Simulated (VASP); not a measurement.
Level of theory: revPBE GGA, VASP's PBE PAW potentials (set 64) (plane waves; VASP).

A VASP calculation is set up with these files.

File POSCAR:
```
YN
4.9293430
  0.0000000000   0.5000000370   0.5000000370
  0.5000000370   0.0000000000   0.5000000370
  0.5000000370   0.5000000370   0.0000000000
Y N
1 1
Direct
  0.0000000000   0.0000000000   0.0000000000
  0.5000000000   0.5000000000   0.5000000000
```

**KPOINTS**
```
Automatic mesh
0
Gamma
10 10 10
0 0 0
```

### INCAR
```
ISIF  =  2   # forces and stress, cell fixed
LCHARG  =  .True.
LMAXMIX  =  4
EDIFF  =  1E-7   # SCF stop (eV)
LASPH  =  .True.
ALGO  =  Normal   # blocked Davidson
NEDOS  =  601   # DOS grid
LREAL  =  .False.   # projection in real space or not
NELM  =  100   # most electronic steps
PREC  =  Accurate
LORBIT  =  11   # lm-projected
SYSTEM  =  YN
LWAVE  =  .False.
ENCUT  =  520   # plane-wave cut-off (eV)
GGA  =  RE
ISMEAR  =  -5   # tetrahedra, Bloechl
```

POTCAR, in this order: Y_sv N (PBE.64 set). Program: vasp_std.

What VASP printed:

File OUTCAR:
```
 ion  position               nearest neighbor table
   1  0.000  0.000  0.000-   2 2.46   2 2.46   2 2.46   2 2.46   2 2.46   2 2.46
   2  0.500  0.500  0.500-   1 2.46   1 2.46   1 2.46   1 2.46   1 2.46   1 2.46
  LATTYP: Found a face centered cubic cell.
 ALAT       =     4.9293433652
 Subroutine PRICEL returns:
 Original cell was already a primitive cell.
 Subroutine GETGRP returns: Found 48 space group operations
The static configuration has the point symmetry O_h .
The dynamic configuration has the point symmetry O_h .
 Subroutine INISYM returns: Found 48 space group operations
 Subroutine IBZKPT returns following result:
 Found     47 irreducible k-points:

 Following reciprocal coordinates:
            Coordinates               Weight
  0.000000  0.000000  0.000000      1.000000
  0.100000  0.000000  0.000000      8.000000
  0.200000  0.000000  0.000000      8.000000
  0.300000  0.000000  0.000000      8.000000
  0.400000  0.000000  0.000000      8.000000
  0.500000  0.000000  0.000000      4.000000
  0.100000  0.100000  0.000000      6.000000
  0.200000  0.100000  0.000000     24.000000
  0.300000  0.100000  0.000000     24.000000
...
```

File OSZICAR:
```
       N       E                     dE             d eps       ncg     rms          rms(c)
DAV:   1     0.590733168019E+02    0.59073E+02   -0.87704E+03  1128   0.133E+03
DAV:   2    -0.177685903760E+02   -0.76842E+02   -0.70072E+02  1528   0.255E+02
DAV:   3    -0.211036610279E+02   -0.33351E+01   -0.33048E+01  1468   0.478E+01
DAV:   4    -0.211970924118E+02   -0.93431E-01   -0.93378E-01  1500   0.732E+00
DAV:   5    -0.211984913025E+02   -0.13989E-02   -0.13988E-02  1432   0.759E-01    0.297E+01
DAV:   6    -0.176896252867E+02    0.35089E+01   -0.18014E+01  1348   0.303E+01    0.309E+01
DAV:   7    -0.175458374417E+02    0.14379E+00   -0.13347E+00  1420   0.874E+00    0.231E+01
DAV:   8    -0.175468142534E+02   -0.97681E-03   -0.31288E-01  1320   0.529E+00    0.853E+00
DAV:   9    -0.175305841539E+02    0.16230E-01   -0.68953E-02  1480   0.205E+00    0.716E-01
DAV:  10    -0.175307468321E+02   -0.16268E-03   -0.94118E-04  1348   0.319E-01    0.590E-01
DAV:  11    -0.175310054724E+02   -0.25864E-03   -0.97095E-04  1384   0.345E-01    0.818E-02
DAV:  12    -0.175310019006E+02    0.35718E-05   -0.91453E-05  1380   0.908E-02    0.141E-01
DAV:  13    -0.175310010511E+02    0.84949E-06   -0.40857E-06  1580   0.207E-02    0.346E-02
DAV:  14    -0.175310003749E+02    0.67614E-06   -0.10498E-06  1420   0.949E-03    0.149E-02
DAV:  15    -0.175309997611E+02    0.61384E-06   -0.42943E-07  1320   0.697E-03    0.149E-03
DAV:  16    -0.175309997416E+02    0.19489E-07   -0.76804E-09   628   0.996E-04
   1 F= -.17531000E+02 E0= -.17531000E+02  d E =0.000000E+00
```

### OUTCAR
```
------------------------ aborting loop because EDIFF is reached ----------------------------------------
  FORCE on cell =-STRESS in cart. coord.  units (eV):
  Direction    XX          YY          ZZ          XY          YZ          ZX
  --------------------------------------------------------------------------------------
  Total       -0.0093132     -0.0093132     -0.0093132      0.0000000     -0.0000000     -0.0000000
  in kB       -0.4983138     -0.4983138     -0.4983138      0.0000000     -0.0000000     -0.0000000
  external PRESSURE =      -0.4983138 kB  Pullay stress =       0.0000000 kB
  volume of cell :       29.94
      direct lattice vectors                 reciprocal lattice vectors
     0.000000000  2.464671683  2.464671683    -0.202866777  0.202866777  0.202866777
     2.464671683  0.000000000  2.464671683     0.202866777 -0.202866777  0.202866777
     2.464671683  2.464671683  0.000000000     0.202866777  0.202866777 -0.202866777
 POSITION                                       TOTAL-FORCE (eV/Angst)
 -----------------------------------------------------------------------------------
      0.00000      0.00000      0.00000        -0.000000      0.000000      0.000000
      2.46467      2.46467      2.46467         0.000000     -0.000000     -0.000000
 -----------------------------------------------------------------------------------
    total drift:                                0.000000      0.000000      0.000000
  FREE ENERGIE OF THE ION-ELECTRON SYSTEM (eV)
  ---------------------------------------------------
  free  energy   TOTEN  =       -17.5309997416 eV

  energy  without entropy=      -17.5309997416  energy(sigma->0) =      -17.53099974

 total charge

# of ion       s       p       d       f       tot
--------------------------------------------------
    1        2.188   6.509   1.022   0.088   9.806
    2        1.248   2.402   0.000   0.000   3.650
--------------------------------------------------
tot          3.435   8.911   1.022   0.088  13.456
```
(Selected blocks of OUTCAR.)

The compound is YN in the rock salt structure. It was relaxed first.
